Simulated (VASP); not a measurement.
The cell holds one BaS (rock salt) (110) slab, with vacuum along c, ions free to move until forces fall under 0.03 eV/Å, no reconstruction beyond this cell, dipole correction on. Ionisation potential and electron affinity count from the cell's own band edges, surface states included.

Given:

```yaml
crystal:
  lattice:
    - [4.56501, 0.00000, 0.00000]
    - [0.00000, 6.45590, 0.00000]
    - [0.00000, 0.00000, 33.41475]
  atoms:
    - { symbol: Ba, position: [0.00000, 0.00000, 0.26452] }
    - { symbol: Ba, position: [0.50000, 0.50000, 0.32596] }
    - { symbol: Ba, position: [0.00000, 0.00000, 0.39819] }
    - { symbol: Ba, position: [0.50000, 0.50000, 0.46507] }
    - { symbol: Ba, position: [0.00000, 0.00000, 0.53493] }
    - { symbol: Ba, position: [0.50000, 0.50000, 0.60181] }
    - { symbol: Ba, position: [0.00000, 0.00000, 0.67404] }
    - { symbol: Ba, position: [0.50000, 0.50000, 0.73548] }
    - { symbol: S, position: [0.50000, 0.00000, 0.32576] }
    - { symbol: S, position: [0.00000, 0.50000, 0.26379] }
    - { symbol: S, position: [0.50000, 0.00000, 0.46466] }
    - { symbol: S, position: [0.00000, 0.50000, 0.39846] }
    - { symbol: S, position: [0.50000, 0.00000, 0.60154] }
    - { symbol: S, position: [0.00000, 0.50000, 0.53534] }
    - { symbol: S, position: [0.50000, 0.00000, 0.73621] }
    - { symbol: S, position: [0.00000, 0.50000, 0.67424] }
```

These are PBE GGA, VASP's PBE PAW potentials (set 64) (plane waves; VASP) values and carry that method's errors. Numerical set-up: 400 eV cut-off, 5×3×1 Γ-centred mesh, Gaussian smearing of 0.050 eV, potentials Ba_sv S.

Slab and bulk use different k-meshes, so the surface energy is good to a few per cent at best.

Task: Predict its surface energy, ionisation potential, electron affinity.

Result: 
| Item | Value |
|---|---|
| surface energy | 0.66 J/m² |
| ionisation potential | 3.86 eV |
| electron affinity | 2.03 eV |

The cell is a thin slab with vacuum, built from BaS (rock salt): (110) face.
